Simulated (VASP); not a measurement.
A convergence study with VASP on GaAs (zinc blende): one setting is varied, all else stays as given below, so the limit is that of these other settings. Each run relaxes cell and ions from the cell shown. The basis is that of the starting cell, so low cut-offs carry a Pulay error.

```
GaAs
1.0
    0.00000     2.82500     2.82500
    2.82500     0.00000     2.82500
    2.82500     2.82500     0.00000
Ga As
1 1
Direct
  0.00000   0.00000   0.00000
  0.25000   0.25000   0.25000
```

Method: LDA (Ceperley-Alder, Perdew-Zunger), VASP's LDA PAW potentials (set 64) (plane waves; VASP). The tightest run used: 700 eV cut-off, 7×7×7 Γ-centred mesh, Gaussian smearing of 0.050 eV, potentials Ga_d As.

Gaps are read on the run's mesh, which can miss a band edge.

```json
[
 {"setting": "ENCUT = 200", "relaxed volume (Å³/atom)": "19.244", "E (eV/atom)": "-4.9179", "gap on the mesh (eV)": "1.004", "plane waves": "301"},
 {"setting": "ENCUT = 250", "relaxed volume (Å³/atom)": "21.451", "E (eV/atom)": "-4.8202", "gap on the mesh (eV)": "0.725", "plane waves": "415"},
 {"setting": "ENCUT = 300", "relaxed volume (Å³/atom)": "22.063", "E (eV/atom)": "-4.8162", "gap on the mesh (eV)": "0.507", "plane waves": "541"}
]
```

Q: These are the cheaper rows. Estimate the results at ENCUT = 700, and how far the last row shown lies from them.

A: 
| quantity | tightest run | last row shown is off by |
|---|---|---|
| relaxed volume (Å³/atom) | 22.072 | -0.008 |
| E (eV/atom) | -4.8153 | -0.0009 |
| gap on the mesh (eV) | 0.505 | 0.002 |

The compound is GaAs in the zinc blende structure.
